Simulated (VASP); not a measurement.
# O in VASP: single point with LDA

Aim: the single point of O with LDA.

Everything below comes from runs of VASP 6.6.1. Logs are shortened: lines on timing, memory, paths and dates and some standing lists are left out, and cuts for length are marked.

## 1. The cell of the first run

The cell holds a single atom in a box, 1 atom: a = 14.000 Å, b = 14.400 Å, c = 14.800 Å, α = 90.00°, β = 90.00°, γ = 90.00°.

## 2. Single point, LDA, collinear spin, ferromagnetic start

Input file INCAR:

```
PREC = Accurate
ENCUT = 520
EDIFF = 1E-6
ISMEAR = -1
SIGMA = 0.01
LREAL = False
LASPH = True
NELM = 200
ALGO = Normal
ISIF = 2
LWAVE = False
LCHARG = False
ISPIN = 2
MAGMOM = 2
LORBIT = 11
GGA = CA
NBANDS = 13
ISYM = 0
GGA_COMPAT = False
```

Input file KPOINTS:

```
Automatic mesh
0
Gamma
  1 1 1
```

Input file POSCAR:

```
O
1.0
   14.0000000000      0.0000000000      0.0000000000
    0.0000000000     14.4000000000      0.0000000000
    0.0000000000      0.0000000000     14.8000000000
O
1
Direct
    0.5000000000      0.5000000000      0.5000000000
```

Potentials or basis: VASP PAW LDA potentials, release 64 (O).

Command:

```console
$ cat potpaw_LDA.64/O/POTCAR > POTCAR
$ mpirun -np 1 vasp_gam > vasp.out
```

OUTCAR:

```text
PREC = Accurate
   ENCUT = 520
   EDIFF = 1E-6
   ISMEAR = -1
   LREAL = False
   LASPH = True
   NELM = 200
   ISIF = 2
   ISPIN = 2
   LORBIT = 11
   GGA = CA
   ISYM = 0

 ion  position               nearest neighbor table
   1  0.500  0.500  0.500-

IMPORTANT INFORMATION: All symmetrisations will be switched off!
NOSYMM: (Re-)initialisation of all symmetry stuff for point group C_1.

----------------------------------------------------------------------------------------

                                     Primitive cell

  volume of cell :    2983.6800

  direct lattice vectors                    reciprocal lattice vectors
    14.000000000  0.000000000  0.000000000     0.071428571  0.000000000  0.000000000
     0.000000000 14.400000000  0.000000000     0.000000000  0.069444444  0.000000000
     0.000000000  0.000000000 14.800000000     0.000000000  0.000000000  0.067567568

  length of vectors
    14.000000000 14.400000000 14.800000000     0.071428571  0.069444444  0.067567568

  position of ions in fractional coordinates (direct lattice)
     0.500000000  0.500000000  0.500000000

  ion indices of the primitive-cell ions
   primitive index   ion index
                 1           1

----------------------------------------------------------------------------------------

 KPOINTS: Automatic mesh

Automatic generation of k-mesh.
 Grid dimensions read from file:
 generate k-points for:    1    1    1

 Generating k-lattice:

  Cartesian coordinates                     Fractional coordinates (reciprocal lattice)
     0.071428571  0.000000000  0.000000000     1.000000000  0.000000000  0.000000000
     0.000000000  0.069444444  0.000000000     0.000000000  1.000000000  0.000000000
     0.000000000  0.000000000  0.067567568     0.000000000  0.000000000  1.000000000

  Length of vectors
     0.071428571  0.069444444  0.067567568

  Shift w.r.t. Gamma in fractional coordinates (k-lattice)
     0.000000000  0.000000000  0.000000000

 Subroutine IBZKPT returns following result:
 ===========================================

 Found      1 irreducible k-points:

 Following reciprocal coordinates:
            Coordinates               Weight
  0.000000  0.000000  0.000000      1.000000
   k-points           NKPTS =      1   k-points in BZ     NKDIM =      1   number of bands    NBANDS=     13
   number of dos      NEDOS =    301   number of ions     NIONS =      1
   total plane-waves  NPLWV = ******
   dimension x,y,z NGX =   108 NGY =  108 NGZ =  112
   dimension x,y,z NGXF=   216 NGYF=  216 NGZF=  224
   ions per type =               1
   NGX,Y,Z   is equivalent  to a cutoff of  12.82, 12.47, 12.58 a.u.
   NGXF,Y,Z  is equivalent  to a cutoff of  25.65, 24.94, 25.16 a.u.
 SYSTEM =  unknown system
   PREC   = accura    normal or accurate (medium, high low for compatibility)
   ISTART =      0    job   : 0-new  1-cont  2-samecut
   ICHARG =      2    charge: 1-file 2-atom 10-const
   ISPIN  =      2    spin polarized calculation?
   LNONCOLLINEAR =      F non collinear calculations
   LSORBIT =      F    spin-orbit coupling
   LASPH  =      T    aspherical Exc in radial PAW
   ENCUT  =  520.0 eV  38.22 Ry    6.18 a.u.  26.03 26.77 27.52*2*pi/ulx,y,z
   NELM   =    200;   NELMIN=  2; NELMDL= -5     # of ELM steps
   EDIFF  = 0.1E-05   stopping-criterion for ELM
   LREAL  =      F    real-space projection
   EDIFFG = 0.1E-04   stopping-criterion for IOM
   NSW    =      0    number of steps for IOM
   IBRION =     -1    ionic relax: 0-MD 1-quasi-New 2-CG
   NFREE  =      0    steps in history (QN), initial steepest desc. (CG)
   ISIF   =      2    stress and relaxation
   ISYM   =      0    0-nonsym 1-usesym 2-fastsym
   POTIM  = 0.5000    time-step for ionic-motion
   TEBEG  =    0.0;   TEEND  =   0.0 temperature during run
   PSTRESS=    0.0 pullay stress
   NELECT =       6.0000    total number of electrons
   NUPDOWN=      -1.0000    fix difference up-down
   EMIN   =  10.00;   EMAX   =-10.00  energy-range for DOS
   EFERMI =   0.00;   METHOD = LEGACY
   ISMEAR =    -1;   SIGMA  =   0.01  broadening in eV -4-tet -1-fermi 0-gaus
   EFERMI_NEDOS =   21; number of points for ismear=-14 and -15
   IALGO  =     38    algorithm
   IMIX   =      4    mixing-type and parameters
     AMIX     =   0.40;   BMIX     =  1.00
     AMIX_MAG =   1.60;   BMIX_MAG =  1.00
  volume/ion in A,a.u.               =    2983.68     20134.87
  Fermi-wavevector in a.u.,A,eV,Ry     =   0.206637  0.390487  0.580952  0.042699
  Thomas-Fermi vector in A             =   0.969299
   LORBIT       =     11    0 simple, 1 ext, 2 COOP (PROOUT), +10 PAW based schemes
   GGA     = CA    functional components
   LHFCALC =     F    Hartree Fock is set to
   AEXX    =    0.0000 exact exchange contribution
   IVDW    =     0    specifies the selected vdW correction
   LEPSILON=     F    determine dielectric tensor
   LRPA    =     F    only Hartree local field effects (RPA)
 spin polarized calculation
  energy-cutoff  :      520.00
  volume of cell :     2983.68
 maximum number of plane-waves:     40220
 NGX is ok and might be reduce to   108
   NGX = 53   NGY = 53   NGZ = 55

 number of electron       5.9999998 magnetization       1.9999998

 Free energy of the ion-electron system (eV)
  ---------------------------------------------------
  ext. energy  EPLUGINS =         0.00000000
  ---------------------------------------------------
  free energy    TOTEN  =        -1.42961548 eV

  energy without entropy =       -1.41052005  energy(sigma->0) =       -1.42006776

 E-fermi :  -7.4593     XC(G=0):  -0.1765

 val. band max:      -10.2725628756   @ k =   0.0000   0.0000   0.0000
 cond. band min:      -7.4524142065   @ k =   0.0000   0.0000   0.0000
 fundamental gap:      2.8201486691
 Fermi energy:        -7.4593314211

 spin component 1

 k-point     1 :       0.0000    0.0000    0.0000
  band No.  band energies     occupation
      1     -24.8533      1.00000
      2     -10.2727      1.00000
      3     -10.2727      1.00000
      4     -10.2726      1.00000
      5      -0.2093      0.00000
      6       0.3390      0.00000
      7       0.5891      0.00000
      8       0.6230      0.00000
      9       0.6467      0.00000
     10       0.6613      0.00000
     11       0.6932      0.00000
     12       1.1908      0.00000
     13       1.2399      0.00000
 Fermi energy:        -7.4593314211

 spin component 2

 k-point     1 :       0.0000    0.0000    0.0000
  band No.  band energies     occupation
      1     -21.8955      1.00000
      2      -7.4524      0.33365
      3      -7.4524      0.33328
      4      -7.4524      0.33306
      5      -0.1652      0.00000
      6       0.4004      0.00000
      7       0.6019      0.00000
      8       0.6369      0.00000
      9       0.6471      0.00000
     10       0.6764      0.00000
     11       0.6934      0.00000
     12       1.2255      0.00000
     13       1.2707      0.00000

------------------------ aborting loop because EDIFF is reached ----------------------------------------

  FORCE on cell =-STRESS in cart. coord.  units (eV):
  Direction    XX          YY          ZZ          XY          YZ          ZX
  --------------------------------------------------------------------------------------
  -------------------------------------------------------------------------------------
  Total       -0.0224385     -0.0208869     -0.0239624      0.0003053      0.0001270     -0.0001312
  in kB       -0.0120490     -0.0112158     -0.0128673      0.0001640      0.0000682     -0.0000705
  external PRESSURE =      -0.0120441 kB  Pullay stress =       0.0000000 kB

 VOLUME and BASIS-vectors are now :
 -----------------------------------------------------------------------------
  energy-cutoff  :      520.00
  volume of cell :     2983.68
      direct lattice vectors                 reciprocal lattice vectors
    14.000000000  0.000000000  0.000000000     0.071428571  0.000000000  0.000000000
     0.000000000 14.400000000  0.000000000     0.000000000  0.069444444  0.000000000
     0.000000000  0.000000000 14.800000000     0.000000000  0.000000000  0.067567568

 POSITION                                       TOTAL-FORCE (eV/Angst)
 -----------------------------------------------------------------------------------
      7.00000      7.20000      7.40000        -0.000000      0.000000     -0.000001
 -----------------------------------------------------------------------------------
    total drift:                               -0.000000      0.000000     -0.000001

  FREE ENERGIE OF THE ION-ELECTRON SYSTEM (eV)
  ---------------------------------------------------
  free  energy   TOTEN  =        -1.4296154753 eV

  energy  without entropy=       -1.4105200542  energy(sigma->0) =       -1.42006776

 total charge

# of ion       s       p       d       tot
------------------------------------------
    1        1.615   2.918   0.000   4.534

 magnetization (x)

# of ion       s       p       d       tot
------------------------------------------
    1        0.013   1.532   0.000   1.545
```

stdout:

```text
POSCAR found type information on POSCAR O
 POSCAR found :  1 types and       1 ions
 scaLAPACK will be used
 LDA part: xc-table for (Slater(with rela. corr.)+CA(PZ))
 , standard interpolation
 POSCAR, INCAR and KPOINTS ok, starting setup
 FFT: planning ... GRIDC
 FFT: planning ... GRID_SOFT
 FFT: planning ... GRID
 WAVECAR not read
 entering main loop
```

Run time: 5 min. Hardware: 1 thread of Intel Xeon 8481C, shared host; peak memory 1.5 GiB.

What came out:

```yaml
Free_energy: -1.4296 eV
Pressure: 0.0 GPa
Band_gap_on_the_k_mesh: zero (filled and empty bands touch)
Net_moment: 2.00 μB per cell
Site_moments: O +1.54 μB
Valence_electrons_inside_the_program's_atomic_spheres: O 4.53
```

The gap in the log of VASP goes by the Fermi energy; the results here count the filled bands.